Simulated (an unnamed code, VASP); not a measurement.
**Be2Ge: VASP beside the unnamed code**

Wanted: the spread between two codes on one cell, functional and k mesh. The cell is generated by rule, not measured, and may not be a known phase. Of the first pair: The cell is taken from a series of runs on this material, whose earlier steps may have relaxed, scaled, displaced or heated it; both programs get it as it stands.

Calculated with the unnamed code; plane waves, with VASP 6.6.1 beside it; LDA.

The structure was built from a prototype and need not be the compound's stable phase.

**1. Starting point**

The structure is cubic, space group Pn-3m (No. 224). The conventional cell has a = 4.898 Å, b = 4.898 Å, c = 4.898 Å, α = 90.00°, β = 90.00°, γ = 90.00°. Nearest to Ge lie 4 Be at 2.12 Å. Nearest to Be lie 2 Ge at 2.12 Å. Farther neighbours are not listed.

As a file:

```cif
data_structure
_symmetry_space_group_name_H-M 'Pn-3m:1'
_symmetry_Int_Tables_number 224
_cell_length_a 4.8981
_cell_length_b 4.8981
_cell_length_c 4.8981
_cell_angle_alpha 90.000
_cell_angle_beta 90.000
_cell_angle_gamma 90.000
_cell_volume 117.51
loop_
_atom_site_label
_atom_site_type_symbol
_atom_site_symmetry_multiplicity
_atom_site_Wyckoff_symbol
_atom_site_fract_x
_atom_site_fract_y
_atom_site_fract_z
_atom_site_occupancy
Ge1 Ge 2 a 0.00000 0.00000 0.00000 1
Be1 Be 4 b 0.25000 0.25000 0.25000 1
```

**2. VASP: relaxation of cell and atoms, LDA, pair 1**

The relaxed volume is the usual yardstick between codes: in a stiff, nearly cubic crystal its relative difference is about their pressure difference at one cell divided by the bulk modulus.

Lines of VASP's logs that name or quote its potential files are left out.

INCAR reads:

```
SYSTEM = Be2Ge
PREC = Accurate
ENCUT = 600
EDIFF = 1E-07
NELM = 120
ISMEAR = 0
SIGMA = 0.01
LREAL = .FALSE.
ALGO = Normal
GGA = PW92
NBANDS = 24
LORBIT = 11
LWAVE = .FALSE.
LCHARG = .FALSE.
ISIF = 3
IBRION = 2
NSW = 80
EDIFFG = -0.005
LASPH = .TRUE.
GGA_COMPAT = .FALSE.
NELMIN = 4
EFERMI = MIDGAP
KPAR = 2
```

POSCAR reads:

```
Be2Ge
1.0
    4.8981150000      0.0000000000      0.0000000000
    0.0000000000      4.8981150000      0.0000000000
    0.0000000000      0.0000000000      4.8981150000
Ge Be
2 4
Direct
    0.0000000000      0.0000001021      0.0000000000
    0.5000000000      0.5000001021      0.5000000000
    0.2500000000      0.2500001021      0.2500000000
    0.7500000000      0.7500001021      0.2500000000
    0.7500000000      0.2500001021      0.7500000000
    0.2500000000      0.7500001021      0.7500000000
```

KPOINTS reads:

```
Automatic mesh
0
Gamma
6 6 6
0 0 0
```

PAW data sets: Ge_d and Be (LDA family, release 64).

Started as:

```
> mpirun -np 2 vasp_std
```

Numbers of over 12 decimals in the logs are rounded to 6 here.

The log of the run:

```text
[banner, memory and clock lines left out]
running    2 mpi-ranks, on    1 nodes
 distrk:  each k-point on    1 cores,    2 groups
 distr:  one band on    1 cores,    1 groups

 POSCAR found type information on POSCAR GeBe
 POSCAR found :  2 types and       6 ions
|                                                                             |
|               ----> ADVICE to this user running VASP <----                  |
|                                                                             |
|     You enforced a specific xc type in the INCAR file but a different       |
|     [... a line on the potential file left out ...]
|     I HOPE YOU KNOW WHAT YOU ARE DOING!                                     |
|                                                                             |

 LDA part: xc-table for (Slater(with rela. corr.)+PW92), standard interpolation
 POSCAR, INCAR and KPOINTS ok, starting setup
 FFT: planning ... GRIDC
 FFT: planning ... GRID_SOFT
 FFT: planning ... GRID
 WAVECAR not read
 entering main loop
       N       E                     dE             d eps       ncg     rms          rms(c)
DAV:   1     0.259886707230E+03    0.25989E+03   -0.19185E+04  1120   0.291E+03
DAV:   2     0.181444169907E+02   -0.24174E+03   -0.23511E+03   992   0.683E+02
DAV:   3    -0.213182764937E+02   -0.39463E+02   -0.39293E+02  1160   0.161E+02
DAV:   4    -0.229857515027E+02   -0.16675E+01   -0.16664E+01  1136   0.373E+01
DAV:   5    -0.230236537074E+02   -0.37902E-01   -0.37895E-01  1184   0.601E+00    0.648E+00
DAV:   6    -0.218176087744E+02    0.12060E+01   -0.14556E+00  1120   0.513E+00    0.347E+00
DAV:   7    -0.214913127521E+02    0.32630E+00   -0.92021E-01  1040   0.468E+00    0.688E-01
DAV:   8    -0.214886926891E+02    0.26201E-02   -0.63146E-02  1200   0.229E+00    0.197E-01
DAV:   9    -0.214885938474E+02    0.98842E-04   -0.44635E-03  1168   0.858E-01    0.677E-02
DAV:  10    -0.214885487536E+02    0.45094E-04   -0.34602E-04  1232   0.166E-01    0.253E-02
DAV:  11    -0.214885511635E+02   -0.24099E-05   -0.33783E-05  1208   0.806E-02    0.554E-03
DAV:  12    -0.214885493085E+02    0.18550E-05   -0.55205E-06  1216   0.171E-02    0.200E-03
DAV:  13    -0.214885492991E+02    0.94005E-08   -0.53560E-07   968   0.435E-03
   1 F= -.21488549E+02 E0= -.21488549E+02  d E =-.214885E+02
 curvature:   0.00 expect dE= 0.000E+00 dE for cont linesearch  0.000E+00
 trial: gam= 0.00000 g(F)=  0.199E-42 g(S)=  0.178E-03 ort = 0.000E+00 (trialstep = 0.100E+01)
 search vector abs. value=  0.178E-03
 bond charge predicted
       N       E                     dE             d eps       ncg     rms          rms(c)
DAV:   1    -0.214901288254E+02   -0.15795E-02   -0.20591E-02  1152   0.219E+00    0.213E-01
DAV:   2    -0.214890122112E+02    0.11166E-02   -0.20510E-03  1192   0.643E-01    0.107E-01
DAV:   3    -0.214887048969E+02    0.30731E-03   -0.51844E-04  1192   0.289E-01    0.330E-02
DAV:   4    -0.214886742261E+02    0.30671E-04   -0.60239E-05  1184   0.103E-01    0.127E-02
DAV:   5    -0.214886730530E+02    0.11730E-05   -0.55167E-06  1192   0.256E-02    0.694E-03
DAV:   6    -0.214886727903E+02    0.26272E-06   -0.98292E-07  1016   0.157E-02    0.217E-03
DAV:   7    -0.214886727751E+02    0.15216E-07   -0.14658E-07   752   0.497E-03
   2 F= -.21488673E+02 E0= -.21488673E+02  d E =-.123476E-03
 trial-energy change:   -0.000123  1 .order   -0.000115   -0.000178   -0.000052
 step:   1.2664(harm=  1.4096)  dis= 0.00000  next Energy=   -21.488680 (dE=-0.131E-03)
 reached required accuracy - stopping structural energy minimisation
```

Hardware: 2 MPI ranks of Intel Xeon Platinum 8488C (Sapphire Rapids), shared host.

Parts of OUTCAR (step 2):

```text
ion  position               nearest neighbor table
   1  0.000  0.000  0.000-   3 2.12   4 2.12   5 2.12   6 2.12
   2  0.500  0.500  0.500-   3 2.12   4 2.12   5 2.12   6 2.12
   3  0.250  0.250  0.250-   1 2.12   2 2.12
   4  0.750  0.750  0.250-   1 2.12   2 2.12
   5  0.750  0.250  0.750-   1 2.12   2 2.12
   6  0.250  0.750  0.750-   1 2.12   2 2.12

  LATTYP: Found a simple cubic cell.
 ALAT       =     4.8981150000

 Subroutine GETGRP returns: Found 48 space group operations
 (whereof 24 operations were pure point group operations)

The static configuration has the point symmetry T_d .
 The point group associated with its full space group is O_h .

 Found     20 irreducible k-points:

   k-points           NKPTS =     20   k-points in BZ     NKDIM =     20   number of bands    NBANDS=     24

   dimension x,y,z NGX =    40 NGY =   40 NGZ =   40
   dimension x,y,z NGXF=    80 NGYF=   80 NGZF=   80

   ENCUT  =  600.0 eV  44.10 Ry    6.64 a.u.   9.78  9.78  9.78*2*pi/ulx,y,z

   NELECT =      36.0000    total number of electrons

 k-points in reciprocal lattice and weights: Automatic mesh
   0.00000000  0.00000000  0.00000000       0.005
   0.16666667  0.00000000  0.00000000       0.028
   0.33333333  0.00000000  0.00000000       0.028
   0.50000000  0.00000000  0.00000000       0.014
   0.16666667  0.16666667  0.00000000       0.056
   0.33333333  0.16666667  0.00000000       0.111
   0.50000000  0.16666667  0.00000000       0.056
   0.33333333  0.33333333  0.00000000       0.056
   0.50000000  0.33333333  0.00000000       0.056
[...]
0.50000000  0.50000000  0.33333333       0.028
   0.50000000  0.50000000  0.50000000       0.005

 average (electrostatic) potential at core
       1 -76.5442       2 -76.5442       3 -35.4908       4 -35.4908       5 -35.4908
       6 -35.4908

 E-fermi :   1.3907

 k-point     1 :       0.0000    0.0000    0.0000
  band No.  band energies     occupation
    ...
     14      -0.3689      2.00000
     15      -0.3689      2.00000
     16       1.1720      2.00000
     17       1.1720      2.00000
     18       1.1720      2.00000
     19       1.6094      0.00000
     20       1.6094      0.00000
     21       4.0634      0.00000
     22       5.9467      0.00000
     23       5.9467      0.00000
    ...

 k-point     2 :       0.1667    0.0000    0.0000
  band No.  band energies     occupation
    ...
     14      -0.2732      2.00000
     15      -0.2732      2.00000
     16       0.5681      2.00000
     17       1.0889      2.00000
     18       1.0889      2.00000
     19       1.7677      0.00000
     20       2.5162      0.00000
     21       4.7917      0.00000
     22       5.2375      0.00000
     23       5.6684      0.00000
    ...

 k-point     3 :       0.3333    0.0000    0.0000
  band No.  band energies     occupation
    ...
     14      -0.3854      2.00000
     15      -0.0081      2.00000
     16      -0.0081      2.00000
     17       0.8332      2.00000
     18       0.8332      2.00000
     19       2.2398      0.00000
     20       4.0553      0.00000
     21       4.1433      0.00000
     22       5.4846      0.00000
     23       5.4846      0.00000
    ...

  Total        0.0249291      0.0249291      0.0249291      0.0000000      0.0000000      0.0000000
  in kB        0.3391810      0.3391810      0.3391810      0.0000000      0.0000000      0.0000000
  external PRESSURE =       0.3391810 kB  Pullay stress =       0.0000000 kB

  energy-cutoff  :      600.00
  volume of cell :      117.76
      direct lattice vectors                 reciprocal lattice vectors
     4.901493757  0.000000000 -0.000000000     0.204019438 -0.000000000 -0.000000000
     0.000000000  4.901493757  0.000000000    -0.000000000  0.204019438 -0.000000000
     0.000000000  0.000000000  4.901493757     0.000000000 -0.000000000  0.204019438

 POSITION                                       TOTAL-FORCE (eV/Angst)
 -----------------------------------------------------------------------------------
      4.90149      0.00000      4.90149        -0.000000     -0.000000     -0.000000
      2.45075      2.45075      2.45075        -0.000000      0.000000     -0.000000
      1.22537      1.22537      1.22537         0.000000      0.000000     -0.000000
      3.67612      3.67612      1.22537         0.000000     -0.000000     -0.000000
      3.67612      1.22537      3.67612        -0.000000      0.000000      0.000000
      1.22537      3.67612      3.67612        -0.000000      0.000000      0.000000
 -----------------------------------------------------------------------------------
    total drift:                               -0.000058     -0.000320     -0.000000

  FREE ENERGIE OF THE ION-ELECTRON SYSTEM (eV)
  ---------------------------------------------------
  free  energy   TOTEN  =       -21.4886727751 eV

  energy  without entropy=      -21.4886727751  energy(sigma->0) =      -21.48867278

 reached required accuracy - stopping structural energy minimisation

 total charge
# of ion       s       p       d       tot
------------------------------------------
    1        1.127   1.571   9.978  12.676
    2        1.127   1.571   9.978  12.676
    3        0.470   0.444   0.000   0.915
    4        0.470   0.444   0.000   0.915
    5        0.470   0.444   0.000   0.915
    6        0.470   0.444   0.000   0.915
--------------------------------------------------
tot          4.135   4.919  19.956  29.010

[... 3 further parts left out ...]
```

CONTCAR:

```
Be2Ge
   1.00000000000000
     4.9014937573433075    0.0000000000000000   -0.0000000000000000
     0.0000000000000000    4.9014937573433075    0.0000000000000000
     0.0000000000000000    0.0000000000000000    4.9014937573433075
  Ge              Be
     2     4
Direct
     1.0000000000000000    0.0000001021000031    1.0000000000000000
     0.5000000000000000    0.5000001021000031    0.5000000000000000
     0.2500000000000000    0.2500001021000031    0.2500000000000000
     0.7500000000000000    0.7500001021000031    0.2500000000000000
     0.7500000000000000    0.2500001021000031    0.7500000000000000
     0.2500000000000000    0.7500001021000031    0.7500000000000000
```

The gap is read on the k-mesh alone, so it is an upper bound where the band edges lie off the mesh. The run keeps the 48 symmetry operations of its start, so it cannot find a distortion of lower symmetry.

**3. The unnamed code: relaxation of cell and atoms, LDA, pair 1**

The unnamed code runs on its default PAW (the set named soft_2) files.

The same cell, functional (in two slightly different forms) and mesh now go to the unnamed code, which takes its cutoff from its data sets.

input.yaml reads:

```yaml
crystal:
  lattice:
    - [4.8981152811, 0.0, 0.0]
    - [0.0, 4.8981152811, 0.0]
    - [0.0, 0.0, 4.8981152811]
  atoms:
    - { symbol: Ge, position: [0.0, 0.0, 0.0] }
    - { symbol: Ge, position: [0.5, 0.5, 0.5] }
    - { symbol: Be, position: [0.25, 0.25, 0.25] }
    - { symbol: Be, position: [0.75, 0.75, 0.25] }
    - { symbol: Be, position: [0.75, 0.25, 0.75] }
    - { symbol: Be, position: [0.25, 0.75, 0.75] }
kpoints:
  mp_grid: { grid: [6, 6, 6] }
hamiltonian:
  xc: lda
scf:
  occupations: { method: fixed }
output:
  forces: true
  stress: true
  eigenvalues: true
relax:
  adjacent_minimum: "off"
  f_tol: 0.001
  max_steps: 60
  cell: { stress_tol: 0.01 }
```

Started as:

```
> dft run input.yaml --threads 8 --pin off --max-ram 14336MiB --backend cpu --events-out ev --progress --plain --runs-dir out
```

The log of the run:

```text
Engine: dft, aarch64-unknown-linux-gnu
Pseudopotentials: kind: paw
Pseudopotential: Ge, paw, valence charge 14, recommended cutoff 420 eV (normal), Ge.paw
Pseudopotential: Be, paw, valence charge 2, recommended cutoff 420 eV (normal), Be.paw
Functional definition: SPW92
  exchange = slater_x
  correlation = pw_c
Crystal: 6 atoms, lattice volume = 117.513 Å³
Basis set: ecut = 420 eV, 2301 PW (Γ)
Bands: 24, of which v1, the nominal top of the filled ones, is band 18 counted from 1 (17 counted from 0)
Symmetry: 48 space group operations
Space group: Pn-3m (ITA 224), of the structure as read, at distance tolerance 4.9e-5 Å
k-points: 20 of 216
Non-local potential: Ge, projectors of the file, l = 0: 2, l = 1: 2, l = 2: 3, l = 3: 1
Non-local potential: Be, projectors of the file, l = 0: 2, l = 1: 2, l = 2: 1
PAW form: soft (Blöchl's): semilocal exchange-correlation on the pseudo side does not see the compensation charge
PAW frozen core: Ge, regenerated for the run's functional, and the local potential with it (the file was generated under x = pbe(κ = 0.804, μ = 0.219515), c = pbe(β = 0.066725))
PAW frozen core: Be, regenerated for the run's functional, and the local potential with it (the file was generated under x = pbe(κ = 0.804, μ = 0.219515), c = pbe(β = 0.066725))
PAW one-centre angular grid: Ge, 590 points (default); XC on 64 Gauss nodes
PAW one-centre angular grid: Be, 110 points (default); XC on 64 Gauss nodes
Initial density: superposition of atomic densities (neutral atoms: chi_scale 0, normalization atom), corrected by the library's trained network
Initial wavefunctions: pseudopotential atomic-orbital guess
Functional: x = slater, c = lda
SCF iter   1: F=—  HF=-8778.650889 eV  |F-HF|=—  |Δ(HF+E_count)|=         —  Δρ=2.73e-3  dr2=1.12e-2  ethr=1.77e-3  ⟨swp⟩=4.8  Hψ=1955  notcnv=0  defer=64
preconditioner: auto → Resta (q_TF=auto, 2.240 Å⁻¹)  ε∞=5.3  [insulator: Δε(μ)=0.470 eV  Ē_g=6.571 eV  n_scr=26 (ndim 8)  ℏωp=13.7 eV  f_vac=0.000  ε∞_Penn≈5.3]
SCF iter   2: F=—  HF=-8778.643289 eV  |F-HF|=—  |Δ(HF+E_count)|=   7.60e-3  Δρ=1.49e-3  dr2=3.19e-3  ethr=3.12e-5  ⟨swp⟩=3.0  Hψ=1017  notcnv=0  defer=77
SCF iter   3: F=—  HF=-8778.642329 eV  |F-HF|=—  |Δ(HF+E_count)|=   9.60e-4  Δρ=4.23e-4  dr2=1.10e-4  ethr=8.86e-6  ⟨swp⟩=3.0  Hψ=851  notcnv=0  defer=77
SCF iter   4: F=—  HF=-8778.642281 eV  |F-HF|=—  |Δ(HF+E_count)|=   4.83e-5  Δρ=1.07e-4  dr2=1.80e-5  ethr=3.06e-7  ⟨swp⟩=2.1  Hψ=784  notcnv=0  defer=42
SCF iter   5: F=—  HF=-8778.642267 eV  |F-HF|=—  |Δ(HF+E_count)|=   1.42e-5  Δρ=5.14e-5  dr2=3.89e-6  ethr=4.99e-8  ⟨swp⟩=2.0  Hψ=803  notcnv=0  defer=35
SCF iter   6: F=—  HF=-8778.642267 eV  |F-HF|=—  |Δ(HF+E_count)|=   2.01e-7  Δρ=1.69e-5  dr2=4.68e-7  ethr=1.08e-8  ⟨swp⟩=1.0  Hψ=448  notcnv=0  defer=35
SCF iter   7: F=-8778.642267 eV  HF=-8778.642267 eV  |F-HF|=2.96e-8  |Δ(HF+E_count)|=  8.35e-10  Δρ=6.52e-6  dr2=3.05e-8  ethr=2.78e-10  ⟨swp⟩=9.4  Hψ=2446  notcnv=0
SCF 1 converged in 7 iterations: F = -8778.642267 eV  dr2 = 3.05e-8
  greatest PAW one-centre occupation: 0.998 electrons in one spin orbital (limit 2), on the Ge atom at site 1 (counted from 0), in its partial waves of l = 2
relax step   1: F+E_penalty+E_count = -8778.64226701 eV  Δ(F+E_penalty+E_count) = +0.000e0 eV  max|allowed force component| = 3.084e-18 eV/Å  Δτ_max = 0.0000 Å  P = +0.048 GPa  Ω = 117.513 Å³  (7 SCF iters, dr2 threshold 1.00e-7 eV, accepted)
[...]
relax step   2: F+E_penalty+E_count = -8778.64227379 eV  Δ(F+E_penalty+E_count) = -6.780e-6 eV  max|allowed force component| = 1.041e-17 eV/Å  Δτ_max = 0.0000 Å  P = +0.016 GPa  Ω = 117.585 Å³  energy of the carried Pulay correction = -7.520e-6 eV  (4 SCF iters, dr2 threshold 5.75e-9 eV, accepted)
[...]
relax step   3: F+E_penalty+E_count = -8778.64227185 eV  Δ(F+E_penalty+E_count) = +1.942e-6 eV  max|allowed force component| = 9.252e-18 eV/Å  Δτ_max = 0.0000 Å  P = +0.000 GPa  Ω = 117.620 Å³  energy of the carried Pulay correction = -1.119e-5 eV  (4 SCF iters, dr2 threshold 6.19e-10 eV, accepted)
[...]
relax step   4: F+E_penalty+E_count = -8778.64228095 eV  Δ(F+E_penalty+E_count) = -9.097e-6 eV  max|allowed force component| = 9.252e-18 eV/Å  Δτ_max = 0.0000 Å  P = +0.000 GPa  Ω = 117.620 Å³  stress off target by 1.06e-4 GPa  SCF on the basis re-selected at this cell (its energy is not comparable with the rows above)  (6 SCF iters)
basis re-selected at this cell: Δ(F+E_penalty+E_count) = -9.097e-6 eV, ΔP = +0.000 GPa vs the last step (what re-selecting the basis moved, of the pressure what is left beyond the Pulay correction that the steps carried, after the strain that the cell walked since its last selection, with what the two solves' SCF thresholds leave and, on support functions, any second-order correction that the steps lacked; it is no m [...]
SCF converged after 6 iterations
Free energy (F): -8778.642281 eV
Harris-Foulkes:  -8778.642281 eV  (|F-HF|=3.64e-12)
Internal energy: -8778.642281 eV  (E = F + TS)
E sigma→0 (E₀):  -8778.642281 eV
Fermi energy:    2.841595 eV
--- Per-component energies (eV) ---
  E_band       = -393.546514
  E_kinetic    = 291.476525
  E_local      = -5853.918131  (includes V_loc(G=0)·N_el)
  E_nonlocal   = 867.472825
  E_hartree    = 2574.357131
  E_xc         = -221.779161
  E_vxc        = -204.570569  (∫ρ·V_xc dr)
  E_paw        = -4104.092191  (= ΣΔE_a)
  E_vpaw       = -642.721983  (= ΣTr[D̂ρ^β])
  E_aug_tail   = 0.000544  (compensation charges beyond the density's cutoff)
  E_ewald      = -2336.097623
  E_core_change = 3.937801  (= ΣΔE_core)
  E_smearing   = -0.000000  (= −TS)
  E_closure    = -0.000000  (closes the sum)
  Σ components = -8778.642281   (vs F -8778.642281, Δ=0.00e0)
--- Forces (eV/Å), atoms counted from 1 ---
  atom   1  Ge     0.00000000     0.00000000     0.00000000
  atom   2  Ge     0.00000000     0.00000000    -0.00000000
  atom   3  Be    -0.00000000    -0.00000000     0.00000000
  atom   4  Be    -0.00000000     0.00000000    -0.00000000
  atom   5  Be     0.00000000    -0.00000000     0.00000000
  atom   6  Be     0.00000000    -0.00000000    -0.00000000
  max |Σ_I F_I| component: 2.09e-30 eV/Å
--- Stress (GPa, compression-positive) ---
        0.000106      -0.000000       0.000000
       -0.000000       0.000106      -0.000000
        0.000000      -0.000000       0.000106
  P = ⅓ Tr σ = 0.0001 GPa (0.001 kbar)
--- Band table (eV; the first three rows and the last of 20) ---
  k-point 0: bands = [... 14 lower, 1.3017, 2.8416, 2.8416, 2.8416, 3.2780, 3.2780, 5.7191, 7.6147, ... 2 higher]
  k-point 1: bands = [... 14 lower, 1.3973, 2.2352, 2.7586, 2.7586, 3.4364, 4.1859, 6.4508, 6.9061, ... 2 higher]
  k-point 2: bands = [... 14 lower, 1.6626, 1.6626, 2.5031, 2.5031, 3.9085, 5.7242, 5.8137, 7.1533, ... 2 higher]
  k-point 19: bands = [... 14 lower, 0.5633, 0.6310, 0.6310, 0.6310, 6.4757, 6.4757, 6.4757, 9.0290, ... 2 higher]
--- Relaxed structure (3 steps of the walk, 3 accepted, 1 SCFs on fresh bases) ---
  F+E_penalty+E_count = -8778.64228095 eV   max|allowed force component| = 9.252e-18 eV/Å   (the final SCF, on the basis selected at the relaxed cell)
  cell:  # Å, volume = 117.6203 Å³
    - [4.899602, 0, 0.0]
    - [0, 4.899602, 0.0]
    - [0.0, 0.0, 4.899602]
  atoms:
    - { symbol: Ge, position: [0, 0, 0] }
    - { symbol: Ge, position: [0.5, 0.5, 0.5] }
    - { symbol: Be, position: [0.25, 0.25, 0.25] }
    - { symbol: Be, position: [0.750000, 0.750000, 0.25] }
    - { symbol: Be, position: [0.750000, 0.25, 0.750000] }
    - { symbol: Be, position: [0.25, 0.750000, 0.750000] }
```

It took 2 s on 8 threads of Arm Neoverse V2, shared host.

**4. Comparison**

Known differences besides the potentials themselves: fixed occupations in the unnamed code, narrow Gaussian smearing in VASP; the cutoff is 420 eV in the unnamed code and 600 eV in VASP; VASP's log shows a relativistic correction to its local exchange, the unnamed code's none; the unnamed code adds a Pulay correction to the stress that steers its cell, VASP none. Total energies have different zeros and are not compared.

The two programs side by side:

| quantity | unnamed code | VASP | difference |
| --- | --- | --- | --- |
| volume (Å³) | 117.62 | 117.76 | -0.12 % |
| edge a after relaxation, in the typed setting (Å) | 4.900 | 4.902 | -0.04 % |

[end of part 1 of 2]

[Lines on the potential files, build, host, timing and source positions are cut from VASP's logs without a mark.]

[Logs are printed without paths, hosts, clocks, repeated set-up lines and the standing remarks that a program may print on its own settings, such as how far it seeks lower states.]

[Hosts, paths, dates, database ids (printed as entryN), source tags and the programs' standing remarks are cut or masked in the printed files.]

[VASP runs that did not converge can be left out without a line of their own.]
